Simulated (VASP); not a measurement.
Here is the system:

```xyz
8
Lattice="4.3683 0.0000 0.0000 0.0000 4.3683 0.0000 0.0000 0.0000 27.4966" Properties=species:S:1:pos:R:3 pbc="T T T"
Pb     0.0000     2.1841     9.1151
Pb     2.1841     0.0000    12.2039
Pb     0.0000     2.1841    15.2927
Pb     2.1841     0.0000    18.3815
Se     0.0000     2.1841    12.2039
Se     2.1841     0.0000     9.1151
Se     0.0000     2.1841    18.3815
Se     2.1841     0.0000    15.2927
```

These are r2SCAN meta-GGA, VASP's PBE PAW potentials (set 64) (plane waves; VASP) values and carry that method's errors. Numerical set-up: PREC = Normal, EDIFF = 1E-5, 400 eV cut-off, 5×5×1 Γ-centred mesh, Gaussian smearing of 0.050 eV, potentials Pb_d Se.

Question: The ions are relaxed. Give the cell that the relaxation ends in.

Answer: 
```xyz
8
Lattice="4.3683 0.0000 0.0000 0.0000 4.3683 0.0000 0.0000 0.0000 27.4966" Properties=species:S:1:pos:R:3 pbc="T T T"
Pb     0.0000     2.1841     9.2026
Pb     2.1841     0.0000    12.0320
Pb     0.0000     2.1841    15.4646
Pb     2.1841     0.0000    18.2940
Se     0.0000     2.1841    12.0578
Se     2.1841     0.0000     9.1570
Se     4.3683     2.1841    18.3396
Se     2.1841     0.0000    15.4388
```

The relaxation took 9 ionic steps. The first is left out below: its energy lies higher than its forces can explain, a sign that its electronic loop had not converged.

```tsv
step	E(σ→0) (eV)	max force (eV/Å)	pressure (GPa)	volume (Å³)
2	-287.1025	0.401	-0.62	524.68
3	-287.2078	0.273	-0.43	524.68
4	-287.2119	0.526	0.37	524.68
5	-287.2526	0.194	-0.15	524.68
6	-287.2547	0.179	-0.06	524.68
7	-287.2613	0.043	0.01	524.68
8	-287.2613	0.032	0.00	524.68
9	-287.2618	0.027	0.00	524.68
```

The cell is a thin slab with vacuum, built from PbSe (rock salt): (100) face.
